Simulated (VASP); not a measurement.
A convergence study with VASP on KNbO3 (space group no. 221 when undisturbed): a few settings are varied, all else stays as given below, so the limit is that of these other settings. One atom is moved off its site, so that forces are finite.

```xyz
5
Lattice="3.9999 0.0000 0.0000 0.0000 3.9999 0.0000 0.0000 0.0000 3.9999" Properties=species:S:1:pos:R:3 pbc="T T T"
K      0.0000     0.0000     0.0500
Nb     1.9999     1.9999     1.9999
O      1.9999     0.0000     1.9999
O      0.0000     1.9999     1.9999
O      1.9999     1.9999     0.0000
```

Method: PBEsol GGA, VASP's PBE PAW potentials (set 64) (plane waves; VASP). The last row used: 400 eV cut-off, 6×6×6 Γ-centred mesh, Fermi-Dirac smearing of 0.010 eV, potentials K_sv Nb_sv O.

```csv
setting,pressure (GPa),irreducible k-points
NBANDS = 20,-6.77,40
NBANDS = 21,-6.77,40
NBANDS = 22,-6.77,40
NBANDS = 23,-6.78,40
NBANDS = 24,-6.77,40
NBANDS = 26,-6.77,40
NBANDS = 30,-6.80,40
NBANDS = 36,-6.76,40
NBANDS = 52,-6.77,40
```

The pressure stays between -6.76 and -6.80 GPa with no trend in the number of bands. Differences this small are numerical scatter, not an effect of the added empty bands.

VASP warned of too few bands at NBANDS = 20.

Left out are rungs that failed or repeat a setting and relaxations that didn't move; long series are thinned to 24 rows.

The structure is a typed KNbO3 crystal (space group no. 221). The cell was not relaxed at this level, it is distorted from the ideal structure.
